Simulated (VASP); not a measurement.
All values below come from LDA (Ceperley-Alder, Perdew-Zunger) + U (Dudarev), VASP's LDA PAW potentials (set 64) (plane waves; VASP).

VASP input:

**INCAR**
```
SYSTEM = HfS2
PREC = Accurate
ENCUT = 300
EDIFF = 1E-6
NELM = 100
ALGO = Normal
LREAL = .FALSE.
LASPH = .TRUE.
ISMEAR = -1
SIGMA = 0.02
LMAXMIX = 6
LWAVE = .FALSE.
LCHARG = .FALSE.
ISIF = 2
LDAU = .TRUE.
LDAUTYPE = 2
LDAUL = 2 -1
LDAUU = 2.0 0
LDAUJ = 0 0
```

KPOINTS:
```
Automatic mesh
0
Gamma
8 8 5
0 0 0
```

### POSCAR
```
HfS2
3.7018740
  0.5000000000  -0.8660254239   0.0000000000
  0.5000000000   0.8660254239   0.0000000000
  0.0000000000   0.0000000000   1.6115702479
Hf S
1 2
Cartesian
  0.0000000000   0.0000000000   0.0000000000
  0.5000000000   0.2886757186   0.4028925620
  0.5000000000  -0.2886757186   1.2086776860
```

POTCAR, in this order: Hf_pv S (LDA.64 set). Program: vasp_std.

What VASP printed:

OUTCAR:
```
 ion  position               nearest neighbor table
   1  0.000  0.000  0.000-   2 2.61   3 2.61   3 2.61   2 2.61   3 2.61   2 2.61
   2  0.333  0.667  0.250-   1 2.61   1 2.61   1 2.61
   3  0.667  0.333  0.750-   1 2.61   1 2.61   1 2.61
  LATTYP: Found a hexagonal cell.
 ALAT       =     3.7018740644
 C/A-ratio  =     1.6115702199
 Subroutine PRICEL returns:
 Original cell was already a primitive cell.
 Subroutine GETGRP returns: Found 12 space group operations
The static configuration has the point symmetry D_3d.
The dynamic configuration has the point symmetry D_3d.
 Subroutine INISYM returns: Found 12 space group operations
 Subroutine IBZKPT returns following result:
 Found     40 irreducible k-points:

 Following reciprocal coordinates:
            Coordinates               Weight
  0.000000  0.000000  0.000000      1.000000
  0.125000  0.000000  0.000000      6.000000
  0.250000  0.000000  0.000000      6.000000
  0.375000 -0.000000  0.000000      6.000000
  0.500000  0.000000  0.000000      3.000000
  0.125000  0.125000  0.000000      6.000000
  0.250000  0.125000  0.000000     12.000000
  0.375000  0.125000  0.000000     12.000000
  0.250000  0.250000  0.000000      6.000000
  0.375000  0.250000  0.000000      6.000000
  0.000000  0.000000  0.200000      2.000000
  0.125000  0.000000  0.200000      6.000000
  0.000000  0.125000  0.200000      6.000000
  0.250000  0.000000  0.200000      6.000000
  0.000000  0.250000  0.200000      6.000000
  0.375000 -0.000000  0.200000      6.000000
 -0.000000  0.375000  0.200000      6.000000
  0.500000  0.000000  0.200000      6.000000
  0.125000  0.125000  0.200000     12.000000
  0.250000  0.125000  0.200000     12.000000
 -0.125000  0.375000  0.200000     12.000000
  0.375000  0.125000  0.200000     12.000000
...
```

OSZICAR:
```
       N       E                     dE             d eps       ncg     rms          rms(c)
DAV:   1     0.585989621094E+02    0.58599E+02   -0.84022E+03  1304   0.837E+02
DAV:   2    -0.222533251972E+02   -0.80852E+02   -0.79154E+02  1550   0.196E+02
DAV:   3    -0.256972843576E+02   -0.34440E+01   -0.34388E+01  1641   0.395E+01
DAV:   4    -0.257418103442E+02   -0.44526E-01   -0.44501E-01  1663   0.497E+00
DAV:   5    -0.257426905394E+02   -0.88020E-03   -0.88009E-03  1669   0.635E-01    0.443E+01
DAV:   6    -0.236137031214E+02    0.21290E+01   -0.75217E+00  1508   0.130E+01    0.360E+01
DAV:   7    -0.234906341724E+02    0.12307E+00   -0.15225E+00  1679   0.768E+00    0.738E+00
DAV:   8    -0.234658540306E+02    0.24780E-01   -0.16228E-01  1543   0.239E+00    0.159E+00
DAV:   9    -0.234612398361E+02    0.46142E-02   -0.22948E-02  1585   0.101E+00    0.642E-01
DAV:  10    -0.234613444761E+02   -0.10464E-03   -0.35620E-03  1676   0.344E-01    0.208E-01
DAV:  11    -0.234613302154E+02    0.14261E-04   -0.89435E-05  1648   0.664E-02    0.172E-01
DAV:  12    -0.234613265852E+02    0.36302E-05   -0.36064E-05  1634   0.320E-02    0.105E-02
DAV:  13    -0.234613266186E+02   -0.33420E-07   -0.54558E-06  1648   0.125E-02
   1 F= -.23461327E+02 E0= -.23461327E+02  d E =-.425693E-12
```

**OUTCAR**
```
------------------------ aborting loop because EDIFF is reached ----------------------------------------
  FORCE on cell =-STRESS in cart. coord.  units (eV):
  Direction    XX          YY          ZZ          XY          YZ          ZX
  --------------------------------------------------------------------------------------
  Total       -3.7611243     -3.7611245     -3.4955672      0.0000000      0.0000000      0.0000000
  in kB      -85.1105686    -85.1105726    -79.1012707      0.0000000      0.0000000      0.0000000
  external PRESSURE =     -83.1074706 kB  Pullay stress =       0.0000000 kB
  volume of cell :       70.80
      direct lattice vectors                 reciprocal lattice vectors
     1.850937000 -3.205917000  0.000000000     0.270133451 -0.155961617  0.000000000
     1.850937000  3.205917000  0.000000000     0.270133451  0.155961617  0.000000000
     0.000000000  0.000000000  5.965830000     0.000000000  0.000000000  0.167621270
  FREE ENERGIE OF THE ION-ELECTRON SYSTEM (eV)
  ---------------------------------------------------
  free  energy   TOTEN  =       -23.4613266186 eV

  energy  without entropy=      -23.4613266186  energy(sigma->0) =      -23.46132662
```
(Selected blocks of OUTCAR.)

At this cut-off the stress carries a Pulay error, which pulls relaxed volumes low.

The structure is a typed HfS2 crystal. The cell was not relaxed at this level. The run is one of a series of settings (LDAU = .TRUE., LDAUJ = 0 0, LDAUL = 2 -1, LDAUTYPE = 2, LDAUU = 2.0 0 against the base run), some of them coarse on purpose.
